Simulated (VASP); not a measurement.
These are PBEsol GGA, VASP's PBE PAW potentials (set 64) (plane waves; VASP) values and carry that method's errors.

The input files of a VASP run:

File POSCAR:
```
Mg3Sb2
1
    4.5599484047     0.0000000000    -0.0000000000
   -2.2799742023     3.9490309884    -0.0000000000
   -0.0000000000    -0.0000000000     7.1712949707
Mg Sb
3 2
Direct
  0.0000000000   0.0000000000   0.0000000000
  0.3333330000   0.6666670000   0.6328428568
  0.6666670000   0.3333330000   0.3671571432
  0.3333330000   0.6666670000   0.2241067330
  0.6666670000   0.3333330000   0.7758932670
```

KPOINTS:
```
k-points along high-symmetry lines
10
Line-mode
Reciprocal
  0.000000   0.000000   0.000000 ! GAMMA
  0.500000   0.000000   0.000000 ! M

  0.500000   0.000000   0.000000 ! M
  0.333333   0.333333   0.000000 ! K

  0.333333   0.333333   0.000000 ! K
  0.000000   0.000000   0.000000 ! GAMMA

  0.000000   0.000000   0.000000 ! GAMMA
  0.000000   0.000000   0.500000 ! A

  0.000000   0.000000   0.500000 ! A
  0.500000   0.000000   0.500000 ! L

  0.500000   0.000000   0.500000 ! L
  0.333333   0.333333   0.500000 ! H

  0.333333   0.333333   0.500000 ! H
  0.000000   0.000000   0.500000 ! A

  0.500000   0.000000   0.500000 ! L
  0.500000   0.000000   0.000000 ! M

  0.333333   0.333333   0.500000 ! H
  0.333333   0.333333   0.000000 ! K
```

INCAR:
```
SYSTEM = Mg3Sb2
PREC = Accurate
ENCUT = 400
EDIFF = 1E-7
NELM = 100
ALGO = Normal
LREAL = .FALSE.
LASPH = .TRUE.
ISMEAR = 0
SIGMA = 0.05
GGA = PS
LMAXMIX = 4
LWAVE = .FALSE.
LCHARG = .FALSE.
LORBIT = 11
ICHARG = 11
```

POTCAR, in this order: Mg Sb (PBE.64 set). Program: vasp_std. Read from the step before: CHGCAR.

Output of the run:

### OSZICAR
```
       N       E                     dE             d eps       ncg     rms          rms(c)
DAV:   1     0.375985980460E+02    0.37599E+02   -0.45074E+03  2160   0.810E+02
DAV:   2    -0.119167017272E+02   -0.49515E+02   -0.45792E+02  2668   0.122E+02
DAV:   3    -0.150615869396E+02   -0.31449E+01   -0.28990E+01  2820   0.312E+01
DAV:   4    -0.151238155048E+02   -0.62229E-01   -0.61853E-01  2512   0.463E+00
DAV:   5    -0.151247205353E+02   -0.90503E-03   -0.90494E-03  2580   0.680E-01
DAV:   6    -0.151247438310E+02   -0.23296E-04   -0.23295E-04  2532   0.102E-01
DAV:   7    -0.151247446322E+02   -0.80122E-06   -0.80126E-06  2572   0.181E-02
DAV:   8    -0.151247446653E+02   -0.33138E-07   -0.32569E-07  2456   0.333E-03
   1 F= -.15124745E+02 E0= -.15124690E+02  d E =-.108573E-03
```

**OUTCAR**
```
 val. band max:        4.5556935874   @ k =   0.0000   0.0000   0.0000

 cond. band min:       4.7282818615   @ k =   0.3333   0.3333   0.0000



 k-point     1 :       0.0000    0.0000    0.0000
  band No.  band energies     occupation
      1      -5.9031      2.00000
      2      -4.5958      2.00000
      3      -0.4904      2.00000
      4       3.3654      2.00000
      5       3.3654      2.00000
      6       4.0939      2.00000
      7       4.0939      2.00000
      8       4.5557      1.98412
      9       5.6245      0.00000
     10       5.6689      0.00000
     11       7.5161      0.00000
     12       7.5161      0.00000

 k-point     2 :       0.0556    0.0000    0.0000
  band No.  band energies     occupation
      1      -5.8813      2.00000
      2      -4.5829      2.00000
      3      -0.4634      2.00000
      4       3.1172      2.00000
      5       3.2929      2.00000
      6       3.8440      2.00000
      7       4.1043      2.00000
      8       4.5254      1.99892
      9       5.8731      0.00000
     10       5.9007      0.00000
     11       7.3297      0.00000
     12       7.5642      0.00000

 k-point     3 :       0.1111    0.0000    0.0000
  band No.  band energies     occupation
      1      -5.8164      2.00000
      2      -4.5457      2.00000
      3      -0.3828      2.00000
      4       2.5714      2.00000
      5       3.1180      2.00000
      6       3.3430      2.00000
      7       4.1025      2.00000
      8       4.4286      2.00000
      9       6.2372      0.00000
     10       6.3645      0.00000
     11       7.1167      0.00000
     12       7.7036      0.00000

 k-point     4 :       0.1667    0.0000    0.0000
  band No.  band energies     occupation
      1      -5.7108      2.00000
      2      -4.4888      2.00000
      3      -0.2500      2.00000
      4       1.9514      2.00000
      5       2.7943      2.00000
      6       2.9050      2.00000
      7       4.0547      2.00000
...
```

The density is held fixed in this step, so its total energy and stress have no physical meaning. Unless said otherwise, spin-orbit coupling is left out, though it shifts the bands of the heavy elements here.

The structure comes from a measured Mg3Sb2 entry (P-3m1) of the Crystallography Open Database, whose conditions weren't checked. It was relaxed first.
